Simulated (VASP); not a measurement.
VASP ran on this input.

File KPOINTS:
```
Automatic mesh
0
Gamma
7 7 4
0 0 0
```

File POSCAR:
```
MnAs
1
    1.8972000000    -3.2860460000     0.0000000000
    1.8972000000     3.2860460000     0.0000000000
    0.0000000000     0.0000000000     5.8140000000
Mn As
2 2
Direct
  0.0000000000   0.0000000000   0.5000000000
  0.0000000000   0.0000000000   0.0000000000
  0.3333330000   0.6666670000   0.2500000000
  0.6666670000   0.3333330000   0.7500000000
```

### INCAR
```
SYSTEM = MnAs
PREC = Accurate
ENCUT = 400
EDIFF = 1E-6
NELM = 100
ALGO = Normal
LREAL = .FALSE.
LASPH = .TRUE.
ISMEAR = 1
SIGMA = 0.1
GGA = PE
LMAXMIX = 4
ISPIN = 2
MAGMOM = 3.6 3.6 0.0 0.0
LORBIT = 10
LWAVE = .FALSE.
LCHARG = .FALSE.
ISIF = 2
```

POTCAR, in this order: Mn_pv As (PBE.64 set). Program: vasp_gam.

The resulting files:

standard output:
```
 POSCAR found type information on POSCAR MnAs
 POSCAR found :  2 types and       4 ions
 Reading from existing POTCAR
 Reading from existing POTCAR
 LDA part: xc-table for (Slater+PW92), standard interpolation

 -----------------------------------------------------------------------------
|                                                                             |
|     EEEEEEE  RRRRRR   RRRRRR   OOOOOOO  RRRRRR      ###     ###     ###     |
|     E        R     R  R     R  O     O  R     R     ###     ###     ###     |
|     E        R     R  R     R  O     O  R     R     ###     ###     ###     |
|     EEEEE    RRRRRR   RRRRRR   O     O  RRRRRR       #       #       #      |
|     E        R   R    R   R    O     O  R   R                               |
|     E        R    R   R    R   O     O  R    R      ###     ###     ###     |
|     EEEEEEE  R     R  R     R  OOOOOOO  R     R     ###     ###     ###     |
|                                                                             |
|     You are using the Gamma-point-only version with more than one           |
|     k-point or some other non-Gamma k-point.                                |
|                                                                             |
|       ---->  I REFUSE TO CONTINUE WITH THIS SICK JOB ... BYE!!! <----       |
|                                                                             |
 -----------------------------------------------------------------------------
```

### Question
Read the log: what went wrong, and how is it fixed?

### Answer
The cause: the Γ-only program was given a k-mesh. VASP stops with an error: You are using the Gamma-point-only version with more than one k-point or some other non-Gamma k-point. ----> I REFUSE TO CONTINUE WITH THIS SICK JOB ... BYE!!! <---- To mend it, run vasp_std.

The mended run (PBE GGA, plane waves, VASP's PBE PAW potentials (set 64)) converges, and its OSZICAR ends with
```
   1 F= -.28080342E+02 E0= -.28080589E+02  d E =0.740848E-03  mag=     6.6974
```

The compound is MnAs in the NiAs type structure. The cell was not relaxed at this level.
